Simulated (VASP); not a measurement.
Given:

```yaml
crystal:
  lattice:
    - [1.65851, -2.87262, 0.00000]
    - [1.65851, 2.87262, 0.00000]
    - [0.00000, 0.00000, 5.16218]
  atoms:
    - { symbol: Sc, position: [0.27304, 0.60637, 0.25000] }
    - { symbol: Sc, position: [0.66667, 0.33333, 0.75000] }
```

Method: PBE GGA, VASP's PBE PAW potentials (set 64) (plane waves; VASP 6.6.1). Run with 480 eV cut-off, 12×12×8 Γ-centred mesh, first-order Methfessel-Paxton smearing of 0.10 eV, potentials Sc_sv.

Problem. What does the run give for the energy per atom (σ→0), largest force, band gap (on the k-mesh) with the smallest direct gap where there is one?

Solution. 
```
Quantity                                                     Value
------------------------  ----------------------------------------
band gap (on the k-mesh)  none (metal, semimetal or under 0.01 eV)
energy per atom (σ→0)                               -6.234 eV/atom
largest force                                           0.292 eV/Å
```

The absolute energy has meaning only against runs of the same code, potentials and settings.

The compound is Sc in the hcp structure. This cell was strained or had an atom moved on purpose.
